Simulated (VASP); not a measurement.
A convergence study with VASP on WSe2 (2H layered): one setting is varied, all else stays as given below, so the limit is that of these other settings. ε∞ is the independent-particle value.

```yaml
crystal:
  lattice:
    - [1.64000, -2.84056, 0.00000]
    - [1.64000, 2.84056, 0.00000]
    - [0.00000, 0.00000, 12.96000]
  atoms:
    - { symbol: W, position: [0.33333, 0.66667, 0.25000] }
    - { symbol: W, position: [0.66667, 0.33333, 0.75000] }
    - { symbol: Se, position: [0.33333, 0.66667, 0.87900] }
    - { symbol: Se, position: [0.66667, 0.33333, 0.37900] }
    - { symbol: Se, position: [0.66667, 0.33333, 0.12100] }
    - { symbol: Se, position: [0.33333, 0.66667, 0.62100] }
```

These are LDA (Ceperley-Alder, Perdew-Zunger), VASP's LDA PAW potentials (set 64) (plane waves; VASP) values and carry that method's errors. The tightest run used: 550 eV cut-off, 7×7×2 Γ-centred mesh, Gaussian smearing of 0.050 eV, potentials W_sv Se.

```tsv
setting	mean ε∞	bands
NBANDS = 27	4.17	27
NBANDS = 28	6.57	28
NBANDS = 30	9.20	30
NBANDS = 34	12.27	34
```

Task: These are the cheaper rows. Estimate the results at NBANDS = 154, and how far the last row shown lies from them.

Result: 
| quantity | tightest run | last row shown is off by |
|---|---|---|
| mean ε∞ | 14.24 | -1.97 |

The compound is WSe2 in the 2H layered structure. The cell was not relaxed at this level.
